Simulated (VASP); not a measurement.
A cell of Ag (fcc) near equilibrium:

```
CELL_PARAMETERS angstrom
      0.00000     2.07058     2.07058
      2.07058     0.00000     2.07058
      2.07058     2.07058     0.00000
ATOMIC_POSITIONS crystal
  Ag 0.00000 0.00000 0.00000
```

Computed with PBE GGA, VASP's PBE PAW potentials (set 64) (plane waves; VASP).

```tsv
run	ΔE (meV/atom)	σxx	σyy	σzz	largest shear component, with its sign (GPa)	largest force (eV/Å)
as it is	0.0	0.41	0.41	0.41	0.00	0.000
after one change	-0.1	0.00	0.00	-0.09	0.00	0.000
```
Stress is in GPa, positive when the cell is compressed.

Q: Name the change that produced these shifts.
A. uniaxial strain of +0.5 % along z
B. uniaxial strain of -1.0 % along x
C. biaxial strain of +1.0 % in the xy plane
D. uniaxial strain of -0.5 % along y

A: A, uniaxial strain of +0.5 % along z

The compound is Ag in the fcc structure.
